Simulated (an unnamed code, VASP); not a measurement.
**TiC (TiC strained to the junction's net) in two plane-wave programs**

Wanted: the spread between two codes on one cell, functional and k mesh. The cell is generated by rule, not measured, and may not be a known phase. The structure shown is the end of the unnamed-code relaxation below.

Calculated with the unnamed code; plane waves, with VASP 6.6.1 beside it; PBE.

### 1. The starting structure

The structure is trigonal, space group R-3m (No. 166). The conventional cell has a = 3.129 Å, b = 3.129 Å, c = 7.412 Å, α = 90.00°, β = 90.00°, γ = 120.00°. Ti has 6 C at 2.19 Å nearest. C has 6 Ti at 2.19 Å nearest. Farther neighbours are not listed.

### 2. The unnamed code: relaxation, PBE

The unnamed code runs on its default PAW (the set named soft_2) files.

This run makes the geometry at which the two programs are then compared.

input.yaml

```yaml
crystal:
  lattice:
    - [3.129, 0.0, 0.0]
    - [-1.5645, 2.7097934884, 0.0]
    - [0.0, 0.0, 7.3845086109]
  atoms:
    - { symbol: Ti, position: [0.0, 0.0, 0.0] }
    - { symbol: C, position: [0.3333333333, 0.6666666667, 0.1666666667] }
    - { symbol: Ti, position: [0.6666666667, 0.3333333333, 0.3333333333] }
    - { symbol: C, position: [0.0, 0.0, 0.5] }
    - { symbol: Ti, position: [0.3333333333, 0.6666666667, 0.6666666667] }
    - { symbol: C, position: [0.6666666667, 0.3333333333, 0.8333333333] }
kpoints:
  mp_grid: { grid: [12, 12, 4] }
scf:
  occupations: { method: fermi_dirac, width: 0.1 }
  max_iter: 150
hamiltonian:
  xc: pbe
relax:
  f_tol: 0.01
  max_steps: 40
  cell: { fix: [a, b, angles] }
```

Started as:

```
$ dft run input.yaml --threads 4 --pin off --max-ram 10240MiB --backend cpu --events-out ev --progress --plain --runs-dir out
```

Numbers of over 12 decimals in the logs are rounded to 6 here.

The program printed:

```text
Engine: dft, aarch64-unknown-linux-gnu
Pseudopotentials: kind: paw
Pseudopotential: Ti, paw, valence charge 12, recommended cutoff 420 eV (normal), Ti.paw
Pseudopotential: C, paw, valence charge 4, recommended cutoff 420 eV (normal), C.paw
Functional definition: PBE
  parameter kappa = 0.804
  parameter beta = 0.066725
  exchange = pbe_x(kappa = kappa, mu = beta*pi^2/3)
  correlation = pbe_c(beta = beta)
Crystal: 6 atoms, lattice volume = 62.613 Å³
Basis set: ecut = 420 eV, 1237 PW (Γ), exchange–correlation on 48×48×100 points (8 copies of the dense FFT grid, shifted against one another)
Bands: 30, of which v1, the nominal top of the filled ones, is band 24 counted from 1 (23 counted from 0)
Symmetry: 36 space group operations
Space group: R-3m (ITA 166), of the structure as read, at distance tolerance 4.0e-5 Å
k-points: 69 of 576
Non-local potential: Ti, projectors of the file, l = 0: 3, l = 1: 2, l = 2: 3, l = 3: 1
Non-local potential: C, projectors of the file, l = 0: 2, l = 1: 2, l = 2: 1
PAW form: soft (Blöchl's): semilocal exchange-correlation on the pseudo side does not see the compensation charge
PAW one-centre angular grid: Ti, 590 points (default); XC on 64 Gauss nodes
PAW one-centre angular grid: C, 110 points (default); XC on 64 Gauss nodes
Initial density: superposition of atomic densities (neutral atoms: chi_scale 0, normalization atom), corrected by the library's trained network
Initial wavefunctions: pseudopotential atomic-orbital guess
Functional: x = pbe(κ = 0.804, μ = 0.219515), c = pbe(β = 0.066725)
SCF iter   1: F=—  HF=-8256.743589 eV  |F-HF|=—  |Δ(HF+E_count)|=         —  Δρ=3.75e-3  dr2=5.84e-3  ethr=1.77e-3  ⟨swp⟩=4.0  Hψ=7750  notcnv=0
preconditioner: auto → Kerker (q_TF=auto, 2.610 Å⁻¹)  [metal: Δε(μ)=0.038 eV  Ē_g=6.618 eV  σ=0.100 eV  W_gap=0.09  n_scr=24 (ndim 8)  ℏωp=23.0 eV  f_vac=0.000  D(μ)=0.94/eV (n_scr^D=2)]
SCF iter   2: F=—  HF=-8256.742512 eV  |F-HF|=—  |Δ(HF+E_count)|=   1.08e-3  Δρ=1.80e-3  dr2=9.06e-4  ethr=1.22e-5  ⟨swp⟩=2.3  Hψ=3240  notcnv=0
SCF iter   3: F=—  HF=-8256.742551 eV  |F-HF|=—  |Δ(HF+E_count)|=   3.89e-5  Δρ=1.01e-3  dr2=2.94e-4  ethr=1.89e-6  ⟨swp⟩=2.0  Hψ=2457  notcnv=0
SCF iter   4: F=—  HF=-8256.742564 eV  |F-HF|=—  |Δ(HF+E_count)|=   1.31e-5  Δρ=1.25e-4  dr2=8.02e-6  ethr=6.12e-7  ⟨swp⟩=2.3  Hψ=2680  notcnv=0
SCF iter   5: F=—  HF=-8256.742552 eV  |F-HF|=—  |Δ(HF+E_count)|=   1.29e-5  Δρ=2.42e-5  dr2=1.92e-7  ethr=1.67e-8  ⟨swp⟩=2.0  Hψ=2897  notcnv=0
SCF iter   6: F=-8256.742552 eV  HF=-8256.742552 eV  |F-HF|=2.70e-9  |Δ(HF+E_count)|=  7.95e-10  Δρ=7.58e-6  dr2=2.32e-8  ethr=2.08e-10  ⟨swp⟩=4.0  Hψ=6111  notcnv=0
SCF 1 converged in 6 iterations: F = -8256.742552 eV  dr2 = 2.32e-8
  greatest PAW one-centre occupation: 0.999 electrons in one spin orbital (limit 2), on the Ti atom at site 4 (counted from 0), in its partial waves of l = 0
relax step   1: F+E_penalty+E_count = -8256.74255159 eV  Δ(F+E_penalty+E_count) = +0.000e0 eV  max|allowed force component| = 9.928e-26 eV/Å  Δτ_max = 0.0000 Å  P = -6.117 GPa  Ω = 62.613 Å³  fix = [a, b, alpha, beta, gamma]  reactions: a -9.994, b -9.994 GPa  (6 SCF iters, dr2 threshold 1.00e-7 eV, accepted)
[...]
relax step   2: F+E_penalty+E_count = -8256.74312121 eV  Δ(F+E_penalty+E_count) = -5.696e-4 eV  max|allowed force component| = 1.027e-25 eV/Å  Δτ_max = 0.0000 Å  P = -7.247 GPa  Ω = 62.928 Å³  energy of the carried Pulay correction = -5.072e-4 eV  fix = [a, b, alpha, beta, gamma]  reactions: a -10.602, b -10.602 GPa  (5 SCF iters, dr2 threshold 6.00e-7 eV, accepted)
[...]
relax step   3: F+E_penalty+E_count = -8256.74337742 eV  Δ(F+E_penalty+E_count) = -2.562e-4 eV  max|allowed force component| = 8.484e-26 eV/Å  Δτ_max = 0.0000 Å  P = -6.971 GPa  Ω = 62.850 Å³  energy of the carried Pulay correction = -3.822e-4 eV  fix = [a, b, alpha, beta, gamma]  reactions: a -10.455, b -10.455 GPa  (4 SCF iters, dr2 threshold 6.00e-7 eV, accepted)
[...]
relax step   4: F+E_penalty+E_count = -8256.74378535 eV  Δ(F+E_penalty+E_count) = -4.079e-4 eV  max|allowed force component| = 9.253e-26 eV/Å  Δτ_max = 0.0000 Å  P = -6.964 GPa  Ω = 62.850 Å³  fix = [a, b, alpha, beta, gamma]  reactions: a -10.452, b -10.452 GPa  stress off target by 1.17e-2 GPa on what of the cell is left free  SCF on the basis re-selected at this cell (its energy is not comparable with the rows above)  (5 SCF iters)
basis re-selected at this cell: Δ(F+E_penalty+E_count) = -4.079e-4 eV, ΔP = +0.007 GPa vs the last step (what re-selecting the basis moved, of the pressure what is left beyond the Pulay correction that the steps carried, after the strain that the cell walked since its last selection, with what the two solves' SCF thresholds leave and, on support functions, any second-order correction that the steps lacked; it is no m [...]
SCF converged after 5 iterations
Free energy (F): -8256.743785 eV
Harris-Foulkes:  -8256.743785 eV  (|F-HF|=5.46e-12)
Internal energy: -8256.712427 eV  (E = F + TS)
E sigma→0 (E₀):  -8256.728106 eV
Entropy (-TS):   -0.031359 eV (-5.226 meV/atom)
Fermi energy:    14.205212 eV
--- Per-component energies (eV) ---
  E_band       = -358.009784
  E_kinetic    = 1081.350693
  E_local      = -2381.386777  (includes V_loc(G=0)·N_el)
  E_nonlocal   = 95.558211
  E_hartree    = 960.645254
  E_xc         = -440.575140
  E_vxc        = -550.036074  (∫ρ·V_xc dr)
  E_paw        = -3435.097517  (= ΣΔE_a)
  E_vpaw       = -524.786830  (= ΣTr[D̂ρ^β])
  E_aug_tail   = 0.000434  (compensation charges beyond the density's cutoff)
  E_ewald      = -4137.207585
  E_smearing   = -0.031359  (= −TS)
  E_closure    = 0.000000  (closes the sum)
  Σ components = -8256.743785   (vs F -8256.743785, Δ=0.00e0)
--- Forces (eV/Å), atoms counted from 1 ---
  atom   1  Ti     0.00000000     0.00000000     0.00000000
  atom   2  C      0.00000000     0.00000000     0.00000000
  atom   3  Ti     0.00000000    -0.00000000     0.00000000
  atom   4  C      0.00000000     0.00000000     0.00000000
  atom   5  Ti     0.00000000     0.00000000     0.00000000
  atom   6  C     -0.00000000     0.00000000    -0.00000000
  max |Σ_I F_I| component: 2.78e-26 eV/Å
--- Stress (GPa, compression-positive) ---
      -10.451604      -0.000000       0.000000
        0.000000     -10.451604       0.000000
        0.000000       0.000000       0.011695
  P = ⅓ Tr σ = -6.9638 GPa (-69.638 kbar)
--- Relaxed structure (3 steps of the walk, 3 accepted, 1 SCFs on fresh bases) ---
  F+E_penalty+E_count = -8256.74378535 eV   max|allowed force component| = 9.253e-26 eV/Å   (the final SCF, on the basis selected at the relaxed cell)
  cell:  # Å, volume = 62.8500 Å³
    - [3.129000, 0, 0]
    - [-1.564500, 2.709793, 0]
    - [0, 0, 7.412482]
  atoms:
    - { symbol: Ti, position: [0, 0, 0] }
    - { symbol: C, position: [0.333333, 0.666667, 0.166667] }
    - { symbol: Ti, position: [0.666667, 0.333333, 0.333333] }
    - { symbol: C, position: [0, 0, 0.500000] }
    - { symbol: Ti, position: [0.333333, 0.666667, 0.666667] }
    - { symbol: C, position: [0.666667, 0.333333, 0.833333] }
```

Elapsed: 6.4 s, on 4 threads of Arm Neoverse V2, shared host; peak memory 0.45 GiB.

Reading the cycles: dr2 is the Hartree energy of the density residual (eV), the measure of convergence; HF is the Harris–Foulkes estimate of the energy, which meets the free energy F at convergence.

### 3. VASP: single point, PBE

The same cell, functional, mesh and smearing now go to VASP, with its own data sets.

Lines of VASP's logs that name or quote its potential files are left out.

INCAR

```
SYSTEM = TiC
PREC = Accurate
ENCUT = 600
EDIFF = 1E-06
NELM = 120
ISMEAR = -1
SIGMA = 0.1
LREAL = .FALSE.
ALGO = Normal
GGA = PE
NBANDS = 30
LASPH = .TRUE.
LORBIT = 11
LWAVE = .FALSE.
LCHARG = .FALSE.
ISIF = 2
GGA_COMPAT = .FALSE.
KPAR = 2
```

POSCAR

```
TiC
1.0
    3.1290000000      0.0000000000      0.0000000000
   -1.5645000000      2.7097934884      0.0000000000
    0.0000000000      0.0000000000      7.4124819151
Ti C
3 3
Direct
    0.0000000000      0.0000000000      0.0000000000
    0.6666666667      0.3333333333      0.3333333333
    0.3333333333      0.6666666667      0.6666666667
    0.3333333333      0.6666666667      0.1666666667
    0.0000000000      0.0000000000      0.5000000000
    0.6666666667      0.3333333333      0.8333333333
```

KPOINTS

```
Automatic mesh
0
Gamma
12 12 4
0 0 0
```

Potentials, in the order of the species: Ti_sv and C (PBE family, release 64).

Started as:

```
$ mpirun -np 2 vasp_std
```

The program printed:

```text
[banner, memory and clock lines left out]
running    2 mpi-ranks, on    1 nodes
 distrk:  each k-point on    1 cores,    2 groups
 distr:  one band on    1 cores,    1 groups

 POSCAR found type information on POSCAR TiC
 POSCAR found :  2 types and       6 ions
 LDA part: xc-table for (Slater+PW92), standard interpolation
 POSCAR, INCAR and KPOINTS ok, starting setup
 FFT: planning ... GRIDC
 FFT: planning ... GRID_SOFT
 FFT: planning ... GRID
 WAVECAR not read
 entering main loop
       N       E                     dE             d eps       ncg     rms          rms(c)
DAV:   1     0.626663085773E+03    0.62666E+03   -0.25978E+04  4140   0.215E+03
DAV:   2     0.248764761298E+02   -0.60179E+03   -0.58478E+03  4140   0.602E+02
DAV:   3    -0.663796238719E+02   -0.91256E+02   -0.87451E+02  7036   0.188E+02
DAV:   4    -0.728247261181E+02   -0.64451E+01   -0.64107E+01  6132   0.484E+01
DAV:   5    -0.731120339749E+02   -0.28731E+00   -0.28717E+00  6206   0.929E+00    0.307E+01
DAV:   6    -0.579280357038E+02    0.15184E+02   -0.15098E+02  5796   0.843E+01    0.119E+01
DAV:   7    -0.561179738334E+02    0.18101E+01   -0.24168E+01  5708   0.327E+01    0.692E+00
DAV:   8    -0.560674475860E+02    0.50526E-01   -0.19303E+00  5654   0.112E+01    0.163E+00
DAV:   9    -0.560560761760E+02    0.11371E-01   -0.26188E-01  6296   0.403E+00    0.871E-01
DAV:  10    -0.560659920929E+02   -0.99159E-02   -0.74564E-02  5524   0.271E+00    0.737E-01
DAV:  11    -0.560614932790E+02    0.44988E-02   -0.31545E-02  5454   0.165E+00    0.527E-02
DAV:  12    -0.560615721504E+02   -0.78871E-04   -0.13725E-03  6166   0.242E-01    0.648E-02
DAV:  13    -0.560615323501E+02    0.39800E-04   -0.15780E-04  5960   0.920E-02    0.236E-02
DAV:  14    -0.560615305598E+02    0.17903E-05   -0.18915E-05  5184   0.320E-02    0.101E-02
DAV:  15    -0.560615297580E+02    0.80184E-06   -0.49643E-06  4760   0.154E-02
   1 F= -.56061530E+02 E0= -.56045801E+02  d E =-.314582E-01
```

OUTCAR, selected parts (step 3):

```text
ion  position               nearest neighbor table
   1  0.000  0.000  0.000-   4 2.19   6 2.19   4 2.19   6 2.19   6 2.19   4 2.19
   2  0.667  0.333  0.333-   4 2.19   4 2.19   5 2.19   4 2.19   5 2.19   5 2.19
   3  0.333  0.667  0.667-   6 2.19   6 2.19   5 2.19   6 2.19   5 2.19   5 2.19
   4  0.333  0.667  0.167-   2 2.19   2 2.19   1 2.19   2 2.19   1 2.19   1 2.19
   5  0.000  0.000  0.500-   2 2.19   3 2.19   3 2.19   2 2.19   2 2.19   3 2.19
   6  0.667  0.333  0.833-   3 2.19   3 2.19   1 2.19   3 2.19   1 2.19   1 2.19

  LATTYP: Found a hexagonal cell.
 ALAT       =     3.1290000000
 C/A-ratio  =     2.3689619415

 Subroutine GETGRP returns: Found 12 space group operations
 (whereof 12 operations were pure point group operations)

The static configuration has the point symmetry D_3d.

 Found     69 irreducible k-points:

   k-points           NKPTS =     69   k-points in BZ     NKDIM =     69   number of bands    NBANDS=     30

   dimension x,y,z NGX =    28 NGY =   28 NGZ =   60
   dimension x,y,z NGXF=    56 NGYF=   56 NGZF=  120

   ENCUT  =  600.0 eV  44.10 Ry    6.64 a.u.   6.25  6.25 14.80*2*pi/ulx,y,z

   NELECT =      48.0000    total number of electrons

 k-points in reciprocal lattice and weights: Automatic mesh
   0.00000000  0.00000000  0.00000000       0.002
   0.08333333  0.00000000  0.00000000       0.010
   0.16666667  0.00000000  0.00000000       0.010
   0.25000000  0.00000000  0.00000000       0.010
   0.33333333  0.00000000  0.00000000       0.010
   0.41666667  0.00000000  0.00000000       0.010
   0.50000000  0.00000000  0.00000000       0.005
   0.08333333  0.08333333  0.00000000       0.010
   0.16666667  0.08333333  0.00000000       0.021
[...]
0.33333333  0.25000000  0.50000000       0.021
   0.33333333  0.33333333  0.50000000       0.003

 average (electrostatic) potential at core
       1 -71.6488       2 -71.6488       3 -71.6488       4 -44.8098       5 -44.8098
       6 -44.8098

 E-fermi :   9.0852

 k-point     1 :       0.0000    0.0000    0.0000
  band No.  band energies     occupation
    ...
     17       5.1399      2.00000
     18       6.6195      2.00000
     19       6.6195      2.00000
     20       6.6195      2.00000
     21       6.6195      2.00000
     22       9.6293      0.00863
     23       9.6293      0.00863
     24       9.9362      0.00040
     25      10.6060      0.00000
     26      10.6060      0.00000
    ...

 k-point     2 :       0.0833    0.0000    0.0000
  band No.  band energies     occupation
    ...
     18       6.5116      2.00000
     19       6.5268      2.00000
     20       6.7343      2.00000
     21       6.8309      2.00000
     22       9.0470      1.18862
     23       9.2587      0.29977
     24       9.4097      0.07497
     25       9.9940      0.00023
     26      10.2948      0.00001
     27      10.8573      0.00000
    ...

 k-point     3 :       0.1667    0.0000    0.0000
  band No.  band energies     occupation
    ...
     20       6.6549      2.00000
     21       7.1679      2.00000
     22       7.8293      1.99999
     23       8.4460      1.99666
     24       8.5235      1.99275
     25      10.1022      0.00008
     26      10.3054      0.00001
     27      10.5042      0.00000
     28      10.9739      0.00000
     29      11.5207      0.00000
    ...

  Total       -4.0285397     -4.0285397      0.0595330      0.0000000      0.0000000      0.0000000
  in kB     -102.6958343   -102.6958343      1.5176198      0.0000000      0.0000000      0.0000000
  external PRESSURE =     -67.9580163 kB  Pullay stress =       0.0000000 kB

  energy-cutoff  :      600.00
  volume of cell :       62.85
      direct lattice vectors                 reciprocal lattice vectors
     3.129000000  0.000000000  0.000000000     0.319590924  0.184515906  0.000000000
    -1.564500000  2.709793488  0.000000000     0.000000000  0.369031812  0.000000000
     0.000000000  0.000000000  7.412481915     0.000000000  0.000000000  0.134907580

 POSITION                                       TOTAL-FORCE (eV/Angst)
 -----------------------------------------------------------------------------------
      0.00000      0.00000      0.00000        -0.000000      0.000000      0.000000
      1.56450      0.90326      2.47083         0.000000     -0.000000      0.000000
     -0.00000      1.80653      4.94165         0.000000      0.000000      0.000000
     -0.00000      1.80653      1.23541         0.000000      0.000000      0.000000
      0.00000      0.00000      3.70624        -0.000000      0.000000      0.000000
      1.56450      0.90326      6.17707         0.000000      0.000000     -0.000000
 -----------------------------------------------------------------------------------
    total drift:                               -0.000000      0.000000      0.000000

  FREE ENERGIE OF THE ION-ELECTRON SYSTEM (eV)
  ---------------------------------------------------
  free  energy   TOTEN  =       -56.0615297580 eV

  energy  without entropy=      -56.0300715194  energy(sigma->0) =      -56.04580064

 total charge
# of ion       s       p       d       tot
------------------------------------------
    1        2.192   6.230   1.918  10.340
    2        2.192   6.230   1.918  10.340
    3        2.192   6.230   1.918  10.340
    4        0.891   1.486   0.000   2.377
    5        0.891   1.486   0.000   2.377
    6        0.891   1.486   0.000   2.377
--------------------------------------------------
tot          9.249  23.149   5.753  38.151

[... 3 further parts left out ...]
```

The run ends at a pressure of -6.80 GPa.

### 4. Comparison

Known differences besides the potentials themselves: the cutoff is 420 eV in the unnamed code and 600 eV in VASP; the unnamed code's pressure holds a Pulay correction, VASP's none. Total energies have different zeros and are not compared.

Compared:

```csv
quantity,unnamed code,VASP,difference
pressure (GPa),-6.96,-6.80,-0.17
```

### 5. What came out

```yaml
difference_in_pressure_single_point_pbe: -0.17 GPa
```

**Reading.** The difference in pressure is -0.17 GPa (single point, PBE), within the 1 GPa picked in this series as the mark of a large difference. How closely two codes agree says nothing of how well the functional describes the real material.

[Lines on the potential files, build, host, timing and source positions are cut from VASP's logs without a mark.]

[Logs are printed without paths, hosts, clocks, repeated set-up lines and the standing remarks that a program may print on its own settings, such as how far it seeks lower states.]

[Hosts, paths, dates, database ids (printed as entryN), source tags and the programs' standing remarks are cut or masked in the printed files.]

[VASP runs that did not converge can be left out without a line of their own.]
